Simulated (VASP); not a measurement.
# Screened Coulomb integrals of an active space by constrained RPA by functional: assorted molecules

VASP 6.6.1; each system has one starting cell and one k mesh. ENCUT: 420 to 490 eV. Room added around the molecule (Å): 9; Target states: HOMO and LUMO; Cutoff of the response function (eV): 80.

LDA runs on LDA potentials, the others on PBE ones.

Screened Coulomb integral, mean over all pairs of target states (eV):

| System | LDA | PBE | PBE0 | r2SCAN |
|---|---|---|---|---|
| CNH₃ (C=N) | 8.91 | 8.91 | 8.90 | 9.14 |
| SiF₂ (F[Si]F) | 8.27 | 8.24 | 8.41 | 8.48 |
| BH₂Br (BBr) | 7.44 | 7.42 | 7.49 | 7.57 |
| SiHBr ([SiH]Br) | 6.89 | 6.89 | ? | 7.07 |

What does PBE0 give for SiHBr ([SiH]Br)?

Answer: 7.07.

Bare Coulomb integral, mean over all pairs (eV):

| System | LDA | PBE | PBE0 | r2SCAN |
|---|---|---|---|---|
| CNH₃ (C=N) | 11.66 | 11.64 | 11.12 | 11.71 |
| SiF₂ (F[Si]F) | 9.78 | 9.73 | 9.66 | 9.88 |
| BH₂Br (BBr) | 8.94 | 8.90 | 8.73 | 8.93 |
| SiHBr ([SiH]Br) | 8.41 | 8.40 | 8.35 | 8.50 |

LDA above PBE for every system; PBE0 below PBE for every system; r2SCAN above PBE for every system.

## Input for SiF₂ (F[Si]F) under PBE0

INCAR.step1:
```
SYSTEM = SiF2
AEXX     = 0.25           ! exact-exchange fraction
ALGO     = Normal         ! electronic algorithm
EDIFF    = 1E-7           ! SCF threshold, eV
ENCUT    = 490            ! plane-wave cutoff, eV
GGA      = PE             ! functional
ISMEAR   = -1             ! smearing method
LASPH    = .TRUE.         ! aspherical terms in the spheres
LCHARG   = .FALSE.        ! write CHGCAR
LHFCALC  = .TRUE.         ! exact exchange
LWAVE    = .TRUE.         ! write WAVECAR
NELM     = 150            ! most SCF steps
PREC     = Accurate       ! precision mode
SIGMA    = 0.02           ! smearing width, eV
```

INCAR.step2, as INCAR.step1 but for:
```
- NELM = 150
+ LOPTICS = .TRUE.
+ NBANDS = 339
+ NELM = 40
+ NELMIN = 12
```

INCAR.step3:
```
SYSTEM = SiF2
AEXX     = 0.25           ! exact-exchange fraction
ALGO     = CRPA           ! electronic algorithm
ENCUT    = 490            ! plane-wave cutoff, eV
ENCUTGW  = 80             ! cutoff of the response function
GGA      = PE             ! functional
ISMEAR   = -1             ! smearing method
LASPH    = .TRUE.         ! aspherical terms in the spheres
LCHARG   = .FALSE.        ! write CHGCAR
LHFCALC  = .TRUE.         ! exact exchange
LOCALIZED_BASIS= BLOCH        
LWAVE    = .FALSE.        ! write WAVECAR
NBANDS   = 344            ! bands
NCRPA_BANDS= 9 10         
NTARGET_STATES= 9 10         
PREC     = Accurate       ! precision mode
PRECFOCK = Fast         
SIGMA    = 0.02           ! smearing width, eV
```

KPOINTS:
```
k-points
0
Gamma
  1 1 1
```

POSCAR:
```
SiF2
1.0
   10.0200000000      0.0000000000      0.0000000000
    0.0000000000     11.4500000000      0.0000000000
    0.0000000000      0.0000000000      9.5600000000
F Si
2 1
Direct
    0.5248952100      0.6068646300      0.5292625500
    0.5510728600      0.3931353700      0.5158002100
    0.4489271400      0.4939214000      0.4707374500
```

Commands (each step's output is kept before the next begins):
```
cat potpaw_PBE.64/F_GW/POTCAR potpaw_PBE.64/Si_GW/POTCAR > POTCAR
cp INCAR.step1 INCAR
mpirun -np 8 vasp_std > vasp.out
cp INCAR.step2 INCAR
mpirun -np 8 vasp_std > vasp.out
cp INCAR.step3 INCAR
mpirun -np 8 vasp_std > vasp.out
```

Time and hardware: 16 timed runs behind this (inputs of 3 to 5 atoms) took 54 s to 6.1 min of wall time each (median 2.5 min), on 8 MPI ranks of various Intel Xeon processors. The hosts were shared with other jobs, which can slow a run.
